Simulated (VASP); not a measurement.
VASP input:

### POSCAR
```
PtTe2
1
    2.0553000000    -3.5598840000     0.0000000000
    2.0553000000     3.5598840000     0.0000000000
    0.0000000000     0.0000000000     5.3244000000
Te Pt
2 2
Direct
  0.3333330000   0.6666670000   0.2540000000
  0.6666670000   0.3333330000   0.7460000000
  0.0000000000   0.0000000000   0.0000000000
  0.0500000000   0.0500000000   0.0500000000
```

### INCAR
```
SYSTEM = PtTe2
PREC = Accurate
ENCUT = 400
EDIFF = 1E-6
NELM = 40
ALGO = Normal
LREAL = .FALSE.
LASPH = .TRUE.
ISMEAR = 1
SIGMA = 0.1
GGA = PE
LMAXMIX = 6
LWAVE = .FALSE.
LCHARG = .FALSE.
ISIF = 2
```

**KPOINTS**
```
Automatic mesh
0
Gamma
7 7 5
0 0 0
```

POTCAR, in this order: Te Pt (PBE.64 set). Program: vasp_std.

The run wrote:

File standard output:
```
 POSCAR found type information on POSCAR TePt
 POSCAR found :  2 types and       4 ions
 Reading from existing POTCAR
 Reading from existing POTCAR
 LDA part: xc-table for (Slater+PW92), standard interpolation

 -----------------------------------------------------------------------------
|                                                                             |
|           W    W    AA    RRRRR   N    N  II  N    N   GGGG   !!!           |
|           W    W   A  A   R    R  NN   N  II  NN   N  G    G  !!!           |
|           W    W  A    A  R    R  N N  N  II  N N  N  G       !!!           |
|           W WW W  AAAAAA  RRRRR   N  N N  II  N  N N  G  GGG   !            |
|           WW  WW  A    A  R   R   N   NN  II  N   NN  G    G                |
|           W    W  A    A  R    R  N    N  II  N    N   GGGG   !!!           |
|                                                                             |
|     The distance between some ions is very small. Please check the          |
|     nearest-neighbor list in the OUTCAR file.                               |
|     I HOPE YOU KNOW WHAT YOU ARE DOING!                                     |
|                                                                             |
 -----------------------------------------------------------------------------

 POSCAR, INCAR and KPOINTS ok, starting setup
 WAVECAR not read
 entering main loop
       N       E                     dE             d eps       ncg     rms          rms(c)

 -----------------------------------------------------------------------------
|                                                                             |
|     EEEEEEE  RRRRRR   RRRRRR   OOOOOOO  RRRRRR      ###     ###     ###     |
|     E        R     R  R     R  O     O  R     R     ###     ###     ###     |
|     E        R     R  R     R  O     O  R     R     ###     ###     ###     |
|     EEEEE    RRRRRR   RRRRRR   O     O  RRRRRR       #       #       #      |
|     E        R   R    R   R    O     O  R   R                               |
|     E        R    R   R    R   O     O  R    R      ###     ###     ###     |
|     EEEEEEE  R     R  R     R  OOOOOOO  R     R     ###     ###     ###     |
|                                                                             |
|     EDDAV: Call to ZHEGV failed. Returncode = 11 2 16                       |
|                                                                             |
|       ---->  I REFUSE TO CONTINUE WITH THIS SICK JOB ... BYE!!! <----       |
|                                                                             |
 -----------------------------------------------------------------------------
```

**Question.** From input and log, find the fault in this run and mend it.

**Answer.** The cause: one atom is typed twice, on or next to the same site. VASP stops with an error: EDDAV: Call to ZHEGV failed. Returncode = 11 2 16 ----> I REFUSE TO CONTINUE WITH THIS SICK JOB ... BYE!!! <---- To mend it, correct POSCAR.
POSCAR:
```
PtTe2
1
    2.0553000000    -3.5598840000     0.0000000000
    2.0553000000     3.5598840000     0.0000000000
    0.0000000000     0.0000000000     5.3244000000
Te Pt
2 1
Direct
  0.3333330000   0.6666670000   0.2540000000
  0.6666670000   0.3333330000   0.7460000000
  0.0000000000   0.0000000000   0.0000000000
```
The mended run (PBE GGA, plane waves, VASP's PBE PAW potentials (set 64)) converges, and its OSZICAR ends with
```
   1 F= -.13564918E+02 E0= -.13564356E+02  d E =-.168548E-02
```
